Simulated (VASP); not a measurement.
Level of theory: PBE GGA, VASP's PBE PAW potentials (set 64) (plane waves; VASP).

VASP input:

### INCAR
```
PREC = Accurate
ALGO = Normal
LASPH = .TRUE.   ! aspherical one-centre terms
EDIFF = 1E-6   ! SCF stop (eV)
ISIF = 2
ENCUT = 300
LWAVE = .FALSE.
LMAXMIX = 4   ! l cut-off of mixed one-centre charges
NELM = 100   ! most electronic steps
SYSTEM = MoTe2
LCHARG = .FALSE.
ISMEAR = -1   ! Fermi-Dirac
SIGMA = 0.05
LREAL = .FALSE.   ! projection in real space or not
GGA = PE
```

**POSCAR**
```
MoTe2
3.520
  0.5000000000  -0.8660252841   0.0000000000
  0.5000000000   0.8660252841   0.0000000000
  0.0000000000   0.0000000000   3.9659090909
Te Mo
4 2
Cartesian
  0.4908045000   0.3004960511   3.4776699886
  0.4979045000  -0.2892862199   1.5071446023
  0.5014200000  -0.2948019349   0.4794744432
  0.5139650000   0.2873489213   2.4664147273
  0.4989075000   0.2993563619   0.9917707500
  0.4969980000  -0.3031123135   2.9752527614
```

File KPOINTS:
```
Automatic mesh
0
Gamma
 5 5 1
```

POTCAR, in this order: Te Mo_sv (PBE.64 set). Program: vasp_std.

At this cut-off the stress carries a Pulay error, which pulls relaxed volumes low.

Estimate the energy per atom (σ→0), pressure, largest force.

```json
{
  "energy per atom (σ→0)": "-5974 meV/atom",
  "pressure": "3.62 GPa",
  "largest_force": "1.088 eV/Å"
}
```

File OSZICAR:
```
...
DAV:   9    -0.358471727092E+02   -0.27180E-02   -0.31907E-01  1111   0.234E+00    0.124E+00
DAV:  10    -0.358413039236E+02    0.58688E-02   -0.38466E-02  1032   0.940E-01    0.332E-01
DAV:  11    -0.358415539693E+02   -0.25005E-03   -0.62118E-03  1100   0.386E-01    0.266E-01
DAV:  12    -0.358414237136E+02    0.13026E-03   -0.13127E-03  1117   0.181E-01    0.185E-01
DAV:  13    -0.358413915509E+02    0.32163E-04   -0.21094E-04   960   0.733E-02    0.711E-02
DAV:  14    -0.358413800813E+02    0.11470E-04   -0.36276E-05  1054   0.287E-02    0.621E-02
DAV:  15    -0.358413799349E+02    0.14642E-06   -0.68077E-06   864   0.114E-02
   1 F= -.35841380E+02 E0= -.35841307E+02  d E =-.145690E-03
```

The structure is a typed MoTe2 crystal. The cell was not relaxed at this level, atoms are displaced from their ideal sites. The k-mesh is coarse (spacing up to 0.45 per Å, 2π included), so the numbers may not be converged in it.
